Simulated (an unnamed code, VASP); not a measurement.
**Ca (Ca(100)) in two plane-wave programs**

Aim: how closely do two programs agree when they are given the same cell, functional and k mesh?

Main program and level: unnamed code; plane waves, with VASP 6.6.1 beside it; band structure at LDA.

## Step 1: Starting point

The cell holds 7 atoms: 7 Ca. Its edges and angles: a = 3.946 Å, b = 3.946 Å, c = 34.740 Å, α = 90.0°, β = 90.0°, γ = 90.0°. Vacuum lies along c.

## Step 2: unnamed code: band structure, LDA

The unnamed code runs on its default PAW (the set named soft_2) files.

A single point gives forces, pressure and levels at one fixed geometry, so differences don't come from the geometry; what else differs is listed under the comparison.

input.yaml reads:

```yaml
crystal:
  lattice:
    - [3.945655839, 0.0, 0.0]
    - [0.0, 3.945655839, 0.0]
    - [0.0, 0.0, 34.74]
  atoms:
    - { symbol: Ca, position: [0.0, 0.0, 0.2590673575] }
    - { symbol: Ca, position: [0.5, 0.5, 0.3393782383] }
    - { symbol: Ca, position: [0.0, 0.0, 0.4196891192] }
    - { symbol: Ca, position: [0.5, 0.5, 0.5] }
    - { symbol: Ca, position: [0.0, 0.0, 0.5803108808] }
    - { symbol: Ca, position: [0.5, 0.5, 0.6606217617] }
    - { symbol: Ca, position: [0.0, 0.0, 0.7409326425] }
hamiltonian:
  xc: lda
  pseudopotentials: { kind: paw }
kpoints:
  mp_grid: { grid: [14, 14, 1] }
  band_path:
    path:
      - [0.5, 0.5, 0.0]
      - [0.46154, 0.46154, 0.0]
      - [0.42308, 0.42308, 0.0]
      - [0.34615, 0.34615, 0.0]
      - [0.30769, 0.30769, 0.0]
      - [0.23077, 0.23077, 0.0]
      - [0.19231, 0.19231, 0.0]
      - [0.15385, 0.15385, 0.0]
      - [0.07692, 0.07692, 0.0]
      - [0.03846, 0.03846, 0.0]
      - [0.0, 0.0, 0.0]
      - [0.0, 0.03846, 0.0]
      - [0.0, 0.07692, 0.0]
      - [0.0, 0.15385, 0.0]
      - [0.0, 0.19231, 0.0]
      - [0.0, 0.26923, 0.0]
      - [0.0, 0.30769, 0.0]
      - [0.0, 0.38462, 0.0]
      - [0.0, 0.42308, 0.0]
      - [0.0, 0.46154, 0.0]
      - [0.0, 0.5, 0.0]
      - [0.03846, 0.5, 0.0]
      - [0.11538, 0.5, 0.0]
      - [0.15385, 0.5, 0.0]
      - [0.19231, 0.5, 0.0]
      - [0.26923, 0.5, 0.0]
      - [0.30769, 0.5, 0.0]
      - [0.38462, 0.5, 0.0]
      - [0.42308, 0.5, 0.0]
      - [0.5, 0.5, 0.0]
    npoints: 1
scf:
  occupations: { method: fermi_dirac, width: 0.1 }
  n_extra_bands: 9
efield:
  axis: 3
  dipole_correction: true
  ramp_width: 0.04
output:
  forces: true
  eigenvalues: true
```

Started as:

```
$ dft run input.yaml --threads 4 --pin off --max-ram 9216MiB --backend cpu --events-out ev --progress --plain --runs-dir out
```

Numbers of over 12 decimals in the logs are rounded to 6 here.

What it wrote:

```text
scf.n_extra_bands = 9 over 35 filled bands (N_el = 70.0): the run solves 44 bands
Engine: dft, aarch64-unknown-linux-gnu
Pseudopotentials: kind: paw
Pseudopotential: Ca, paw, valence charge 10, recommended cutoff 420 eV (normal), Ca.paw
Functional definition: SPW92
  exchange = slater_x
  correlation = pw_c
Crystal: 7 atoms, lattice volume = 540.839 Å³
Basis set: ecut = 420 eV, 10629 PW (Γ)
Bands: 44, of which v1, the nominal top of the filled ones, is band 35 counted from 1 (34 counted from 0)
Symmetry: 8 space group operations
k-points: 36 of 196
Non-local potential: Ca, projectors of the file, l = 0: 3, l = 1: 2, l = 2: 2
PAW form: soft (Blöchl's): semilocal exchange-correlation on the pseudo side does not see the compensation charge
PAW frozen core: Ca, regenerated for the run's functional, and the local potential with it (the file was generated under x = pbe(κ = 0.804, μ = 0.219515), c = pbe(β = 0.066725))
PAW one-centre angular grid: Ca, 110 points (default); XC on 64 Gauss nodes
Initial density: superposition of atomic densities (neutral atoms: chi_scale 0, normalization atom), corrected by the library's trained network
Initial wavefunctions: pseudopotential atomic-orbital guess
Functional: x = slater, c = lda
SCF iter   1: F=—  HF=-12407.129879 eV  |F-HF|=—  |Δ(HF+E_count)|=         —  Δρ=3.45e-3  dr2=2.32e0  ethr=1.77e-3  p=-0.000 e·Å  D=-5.16e-14 V/Å  ΔV_dip=0.00 eV  dr2_dipole=8.98e-8  V_vac-E_F(+/−)=2.74/2.74 eV  ⟨swp⟩=14.8  Hψ=9541  notcnv=0
efield: sawtooth ramp at fractional position 0.9800 (placed from the atoms, in the widest stretch of the axis that holds none; the zero of the levels goes with the place), width 0.0400; the density the first Hamiltonian is built on has a dipole p = -0.000 e·Å; the dipole correction subtracts the counter field D = -5.16e-14 V/Å, which shifts the + side's vacuum level by +0.00 eV against the − side's; the planar-averaged density in the ramp window peaks in size at 1.5e-5 e/Å³
preconditioner: auto → LDOS  [metal: Δε(μ)=0.020 eV  Ē_g=1.983 eV  σ=0.100 eV  W_gap=0.05  n_scr=72 (ndim 8)  ℏωp=6.0 eV  f_vac=0.389  D(μ)=9.22/eV (n_scr^D=54)  β→1.0]
SCF iter   2: F=—  HF=-12407.084494 eV  |F-HF|=—  |Δ(HF+E_count)|=   4.54e-2  Δρ=9.86e-4  dr2=8.95e-3  ethr=1.77e-3  p=-0.000 e·Å  D=-1.40e-6 V/Å  ΔV_dip=0.00 eV  dr2_dipole=7.08e-8  V_vac-E_F(+/−)=2.92/2.92 eV  ⟨swp⟩=2.3  Hψ=1962  notcnv=0
SCF iter   3: F=—  HF=-12407.084359 eV  |F-HF|=—  |Δ(HF+E_count)|=   1.35e-4  Δρ=7.12e-4  dr2=7.15e-3  ethr=1.28e-5  p=-0.000 e·Å  D=-1.70e-6 V/Å  ΔV_dip=0.00 eV  dr2_dipole=8.14e-9  V_vac-E_F(+/−)=2.89/2.89 eV  ⟨swp⟩=2.5  Hψ=3274  notcnv=0
SCF iter   4: F=—  HF=-12407.083332 eV  |F-HF|=—  |Δ(HF+E_count)|=   1.03e-3  Δρ=1.27e-4  dr2=1.34e-4  ethr=1.02e-5  p=-0.000 e·Å  D=-1.15e-6 V/Å  ΔV_dip=0.00 eV  dr2_dipole=1.17e-8  V_vac-E_F(+/−)=2.90/2.90 eV  ⟨swp⟩=2.0  Hψ=2269  notcnv=0
SCF iter   5: F=—  HF=-12407.083322 eV  |F-HF|=—  |Δ(HF+E_count)|=   1.00e-5  Δρ=3.30e-5  dr2=1.65e-5  ethr=1.92e-7  p=-0.000 e·Å  D=-5.92e-7 V/Å  ΔV_dip=0.00 eV  dr2_dipole=3.41e-13  V_vac-E_F(+/−)=2.90/2.90 eV  ⟨swp⟩=2.7  Hψ=2885  notcnv=0
SCF iter   6: F=—  HF=-12407.083640 eV  |F-HF|=—  |Δ(HF+E_count)|=   3.19e-4  Δρ=7.87e-6  dr2=5.74e-7  ethr=2.36e-8  p=-0.000 e·Å  D=-1.89e-7 V/Å  ΔV_dip=0.00 eV  dr2_dipole=1.80e-10  V_vac-E_F(+/−)=2.90/2.90 eV  ⟨swp⟩=2.8  Hψ=2732  notcnv=0
SCF iter   7: F=—  HF=-12407.083641 eV  |F-HF|=—  |Δ(HF+E_count)|=   2.08e-7  Δρ=3.63e-6  dr2=1.27e-7  ethr=1.43e-10  p=-0.000 e·Å  D=-4.10e-8 V/Å  ΔV_dip=0.00 eV  dr2_dipole=1.44e-12  V_vac-E_F(+/−)=2.90/2.90 eV  ⟨swp⟩=12.1  Hψ=7125  notcnv=0
SCF iter   8: F=-12407.083641 eV  HF=-12407.083641 eV  |F-HF|=9.05e-9  |Δ(HF+E_count)|=   1.83e-8  Δρ=1.06e-6  dr2=1.40e-8  ethr=1.43e-10  p=-0.000 e·Å  D=-8.28e-9 V/Å  ΔV_dip=0.00 eV  dr2_dipole=2.41e-12  V_vac-E_F(+/−)=2.90/2.90 eV  ⟨swp⟩=4.4  Hψ=4693  notcnv=0
SCF 1 converged in 8 iterations: F = -12407.083641 eV  dr2 = 1.40e-8
  greatest PAW one-centre occupation: 0.996 electrons in one spin orbital (limit 2), on the Ca atom at site 0 (counted from 0), in its partial waves of l = 0
NSCF: frozen V_eff on 30 k-points
efield: sawtooth ramp at fractional position 0.9800 (kept from the solve that this one continues, or follows in the run), width 0.0400; the density the first Hamiltonian is built on has a dipole p = -0.000 e·Å; the dipole correction subtracts the counter field D = -8.28e-9 V/Å, which shifts the + side's vacuum level by +0.00 eV against the − side's; the planar-averaged density in the ramp window peaks in size at 3.2e-7 e/Å³
SCF converged after 8 iterations
Free energy (F): -12407.083641 eV
Harris-Foulkes:  -12407.083641 eV  (|F-HF|=9.05e-9)
Internal energy: -12406.788259 eV  (E = F + TS)
E sigma→0 (E₀):  -12406.935950 eV
Entropy (-TS):   -0.295382 eV (-42.197 meV/atom)
Fermi energy:    1.366891 eV
Dipole field:    D = -0.000001 V/Å  (p = -0.000004 e·Å, saw-weighted, corrected)
Work function:   Φ+ = 2.9019 eV   Φ− = 2.9019 eV
Levels:          The Fermi level and band energies are counted from a zero that moves with the ramp; work functions are not
--- Per-component energies (eV) ---
  E_band       = -1477.902805
  E_kinetic    = 1920.255230
  E_local      = -38252.898895  (includes V_loc(G=0)·N_el)
  E_nonlocal   = 469.502929
  E_hartree    = 18008.910560
  E_xc         = -932.445954
  E_vxc        = -1171.570950  (∫ρ·V_xc dr)
  E_paw        = -5712.834645  (= ΣΔE_a)
  E_vpaw       = -461.014952  (= ΣTr[D̂ρ^β])
  E_aug_tail   = -0.000035  (compensation charges beyond the density's cutoff)
  E_efield     = 0.000000  (sawtooth field / dipole correction)
  E_vefield    = 0.000000  (∫n·V_field dr)
  E_ewald      = 12090.740392
  E_core_change = 1.982160  (= ΣΔE_core)
  E_smearing   = -0.295382  (= −TS)
  E_closure    = 0.000000  (closes the sum)
  Σ components = -12407.083641   (vs F -12407.083641, Δ=0.00e0)
--- Forces (eV/Å), atoms counted from 1 ---
  atom   1  Ca    -0.00000000     0.00000000     0.28388692
  atom   2  Ca    -0.00000000     0.00000000    -0.08302776
  atom   3  Ca    -0.00000000     0.00000000    -0.00056045
  atom   4  Ca     0.00000000     0.00000000     0.00000021
  atom   5  Ca     0.00000000     0.00000000     0.00056029
  atom   6  Ca     0.00000000     0.00000000     0.08302793
  atom   7  Ca     0.00000000     0.00000000    -0.28388677
  max |Σ_I F_I| component: 3.70e-7 eV/Å
--- Band table (eV; the first three rows and the last of 36) ---
  k-point 0: bands = [... 31 lower, -1.3015, -0.6334, 0.0578, 0.6414, 1.8178, 1.8422, 1.9008, 1.9751, ... 5 higher]
  k-point 1: bands = [... 31 lower, -1.2497, -0.5837, 0.1055, 0.6882, 1.8376, 1.8617, 1.9059, 1.9766, ... 5 higher]
  k-point 2: bands = [... 31 lower, -1.0971, -0.4384, 0.2446, 0.8240, 1.8573, 1.8841, 1.9575, 1.9620, ... 5 higher]
  k-point 35: bands = [... 31 lower, 1.1781, 1.3836, 1.4284, 1.5386, 1.8678, 1.8678, 1.8715, 1.8715, ... 5 higher]
```

Elapsed: 33 s, on 4 threads of Arm Neoverse V2, shared host; peak memory 1.1 GiB.

In the SCF lines HF is the Harris–Foulkes energy and dr2 the Hartree energy of the density residual, in eV; the loop may stop once dr2 is under the threshold and the program's other checks hold. Hψ counts applications of the Hamiltonian.

## Step 3: VASP: band structure, LDA

The same cell, functional (in two slightly different forms), mesh and smearing now go to VASP, with its own data sets and cutoff.

Lines of VASP's logs that name or quote its potential files are left out.

INCAR reads:

```
SYSTEM = Ca
PREC = Normal
ENCUT = 300
EDIFF = 1E-06
NELM = 120
ISMEAR = -1
SIGMA = 0.1
LREAL = .FALSE.
ALGO = Fast
GGA = CA
NBANDS = 46
LORBIT = 11
LWAVE = .FALSE.
LCHARG = .TRUE.
IDIPOL = 3
LDIPOL = .TRUE.
DIPOL = 0.5 0.5 0.5
LVHAR = .TRUE.
LVACPOTAV = .TRUE.
LELF = .TRUE.
NEDOS = 1500
```

POSCAR reads:

```
Ca
1.0
    3.9456558390      0.0000000000      0.0000000000
    0.0000000000      3.9456558390      0.0000000000
    0.0000000000      0.0000000000     34.7400000000
Ca
7
Direct
    0.0000000000      0.0000000000      0.2590673575
    0.5000000000      0.5000000000      0.3393782383
    0.0000000000      0.0000000000      0.4196891192
    0.5000000000      0.5000000000      0.5000000000
    0.0000000000      0.0000000000      0.5803108808
    0.5000000000      0.5000000000      0.6606217617
    0.0000000000      0.0000000000      0.7409326425
```

KPOINTS reads:

```
Automatic mesh
0
Gamma
14 14 1
0 0 0
```

KPOINTS_OPT reads:

```
Line mode
14
Line-mode
Reciprocal
  0.50000000   0.50000000   0.00000000 M
  0.00000000   0.00000000   0.00000000 GAMMA

  0.00000000   0.00000000   0.00000000 GAMMA
  0.00000000   0.50000000   0.00000000 X

  0.00000000   0.50000000   0.00000000 X
  0.50000000   0.50000000   0.00000000 M
```

Potentials, in the order of the species: Ca_pv (LDA family, release 64).

Started as:

```
$ mpirun -np 2 vasp_std
```

What it wrote:

```text
[banner, memory and clock lines left out]
running    2 mpi-ranks, on    1 nodes
 distrk:  each k-point on    2 cores,    1 groups
 distr:  one band on    1 cores,    2 groups

 POSCAR found type information on POSCAR Ca
 POSCAR found :  1 types and       7 ions
 LDA part: xc-table for (Slater(with rela. corr.)+CA(PZ))
 , standard interpolation
 POSCAR, INCAR and KPOINTS ok, starting setup
 FFT: planning ... GRIDC
 FFT: planning ... GRID_SOFT
 FFT: planning ... GRID
 WAVECAR not read
 entering main loop
       N       E                     dE             d eps       ncg     rms          rms(c)
DAV:   1     0.529317020226E+03    0.52932E+03   -0.17426E+04  3854   0.115E+03
DAV:   2     0.905285255466E+02   -0.43879E+03   -0.43264E+03  3328   0.411E+02
DAV:   3    -0.620255593431E+01   -0.96731E+02   -0.95215E+02  4378   0.173E+02
DAV:   4    -0.148479775132E+02   -0.86454E+01   -0.85781E+01  5072   0.604E+01
DAV:   5    -0.152833347539E+02   -0.43536E+00   -0.43442E+00  5032   0.146E+01    0.264E+00
RMM:   6    -0.178184901657E+02   -0.25352E+01   -0.35305E+00  5106   0.907E+00    0.540E+00
RMM:   7    -0.144941410659E+02    0.33243E+01   -0.35242E-01  4410   0.562E+00    0.122E+00
RMM:   8    -0.143929478695E+02    0.10119E+00   -0.39819E-01  5505   0.277E+00    0.539E-01
RMM:   9    -0.143870111063E+02    0.59368E-02   -0.10981E-01  5656   0.150E+00    0.278E-01
RMM:  10    -0.143864367396E+02    0.57437E-03   -0.25596E-02  5482   0.802E-01    0.135E-01
RMM:  11    -0.143865700263E+02   -0.13329E-03   -0.15691E-02  5868   0.400E-01    0.892E-02
RMM:  12    -0.143874720110E+02   -0.90198E-03   -0.34049E-03  5645   0.196E-01    0.287E-02
RMM:  13    -0.143878532311E+02   -0.38122E-03   -0.17183E-03  5866   0.104E-01    0.244E-02
RMM:  14    -0.143884965413E+02   -0.64331E-03   -0.60143E-04  5703   0.652E-02    0.105E-02
RMM:  15    -0.143887716058E+02   -0.27506E-03   -0.34362E-04  5567   0.371E-02    0.696E-03
RMM:  16    -0.143889844103E+02   -0.21280E-03   -0.12457E-04  4661   0.235E-02    0.368E-03
WARNING in EDDRMM: call to ZHEGV failed, returncode =   8  4     13
RMM:  17    -0.143890506865E+02   -0.66276E-04   -0.62803E-05  4384   0.197E-02    0.288E-03
RMM:  18    -0.143890869924E+02   -0.36306E-04   -0.22798E-05  4272   0.117E-02    0.242E-03
RMM:  19    -0.143891012271E+02   -0.14235E-04   -0.90797E-06  4201   0.123E-02    0.149E-03
WARNING in EDDRMM: call to ZHEGV failed, returncode =   6  3     15
RMM:  20    -0.143891070027E+02   -0.57756E-05   -0.47792E-06  4061   0.756E-03    0.819E-04
RMM:  21    -0.143891108803E+02   -0.38776E-05   -0.18320E-06  3764   0.621E-03    0.572E-04
RMM:  22    -0.143891150152E+02   -0.41349E-05   -0.12181E-06  3622   0.738E-03    0.529E-04
RMM:  23    -0.143891181288E+02   -0.31136E-05   -0.72545E-07  3505   0.513E-03    0.215E-04
RMM:  24    -0.143891195922E+02   -0.14634E-05   -0.57598E-07  3373   0.438E-03    0.251E-04
RMM:  25    -0.143891198819E+02   -0.28974E-06   -0.31093E-07  3223   0.435E-03
|                                                                             |
|           W    W    AA    RRRRR   N    N  II  N    N   GGGG   !!!           |
|           W    W   A  A   R    R  NN   N  II  NN   N  G    G  !!!           |
|           W    W  A    A  R    R  N N  N  II  N N  N  G       !!!           |
|           W WW W  AAAAAA  RRRRR   N  N N  II  N  N N  G  GGG   !            |
|           WW  WW  A    A  R   R   N   NN  II  N   NN  G    G                |
|           W    W  A    A  R    R  N    N  II  N    N   GGGG   !!!           |
|                                                                             |
|     Did not find any points to average over, which means that no vacuum     |
|     field-free region was found. Please increase the size of  your cell     |
|     in the dimension of the dipole correction to obtain accurate            |
|     workfunction values.                                                    |
|                                                                             |

   1 F= -.14389120E+02 E0= -.14241556E+02  d E =-.295128E+00
 Start KPOINTS_OPT (optional k-point list driver)
k-point batch [1-36\42]
       N       E                     dE             ncg
DAV:   1    -0.164480652031E+05   -0.42450E+05     3902
DAV:   2    -0.320574122399E+05   -0.15609E+05     3320
DAV:   3    -0.354886630667E+05   -0.34313E+04     4324
DAV:   4    -0.357866040340E+05   -0.29794E+03     4736
DAV:   5    -0.358072652030E+05   -0.20661E+02     5336
DAV:   6    -0.358079136246E+05   -0.64842E+00     5616
DAV:   7    -0.358079385709E+05   -0.24946E-01     5624
DAV:   8    -0.358079403758E+05   -0.18049E-02     5728
DAV:   9    -0.358079405014E+05   -0.12560E-03     5664
DAV:  10    -0.358079405095E+05   -0.81601E-05     3616
DAV:  11    -0.358079405107E+05   -0.11514E-05     3000
DAV:  12    -0.358079405113E+05   -0.61021E-06     2992
k-point batch [37-42\42]
       N       E                     dE             ncg
DAV:   1     0.156213664847E+05   -0.11228E+05      646
DAV:   2     0.130656221442E+05   -0.25557E+04      552
DAV:   3     0.124899647892E+05   -0.57566E+03      808
DAV:   4     0.124425436299E+05   -0.47421E+02      776
DAV:   5     0.124394201060E+05   -0.31235E+01      864
DAV:   6     0.124393264141E+05   -0.93692E-01      898
DAV:   7     0.124393229119E+05   -0.35022E-02      904
DAV:   8     0.124393226794E+05   -0.23253E-03      912
DAV:   9     0.124393226587E+05   -0.20710E-04      896
DAV:  10     0.124393226570E+05   -0.16632E-05      520
DAV:  11     0.124393226568E+05   -0.22702E-06      384
```

(Continued in part 2 of 2.)

[Lines on the potential files, build, host, timing and source positions are cut from VASP's logs without a mark.]

[Logs are printed without paths, hosts, clocks, repeated set-up lines and the standing remarks that a program may print on its own settings, such as how far it seeks lower states.]

[Hosts, paths, dates, database ids (printed as entryN), source tags and the programs' standing remarks are cut or masked in the printed files.]
